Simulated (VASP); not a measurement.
A convergence study with VASP on MnSb (NiAs type): one setting is varied, all else stays as given below, so the limit is that of these other settings. ε∞ is the independent-particle value.

```yaml
crystal:
  lattice:
    - [2.06500, -3.57668, 0.00000]
    - [2.06500, 3.57668, 0.00000]
    - [0.00000, 0.00000, 5.79000]
  atoms:
    - { symbol: Mn, position: [0.00000, 0.00000, 0.50000], spin: 3.6 }
    - { symbol: Mn, position: [0.00000, 0.00000, 0.00000], spin: 3.6 }
    - { symbol: Sb, position: [0.33333, 0.66667, 0.25000] }
    - { symbol: Sb, position: [0.66667, 0.33333, 0.75000] }
```

The numbers are results of PBE GGA, VASP's PBE PAW potentials (set 64) (plane waves; VASP), not measurements. The tightest run used: 550 eV cut-off, 8×8×5 Γ-centred mesh, first-order Methfessel-Paxton smearing of 0.10 eV, potentials Mn_pv Sb.

The moments were started parallel, and other spin orders were not tried in this run.

```csv
setting,E (eV/atom),moment (μB),bands
NBANDS = 19,-6.1583,1.743,19
NBANDS = 20,-6.3185,3.942,20
NBANDS = 22,-6.5792,6.682,22
```

Q: These are the cheaper rows. Estimate the results at NBANDS = 146, and how far the last row shown lies from them.

A: 
```json
[
 {"quantity": "E (eV/atom)", "tightest run": "-6.5795", "last row shown is off by": "0.0003"},
 {"quantity": "moment (μB)", "tightest run": "6.705", "last row shown is off by": "-0.022"}
]
```

VASP warned of too few bands at NBANDS = 19; NBANDS = 20; NBANDS = 22.

The compound is MnSb in the NiAs type structure. The cell was not relaxed at this level. VASP warned that the highest band is occupied, so more bands are needed.
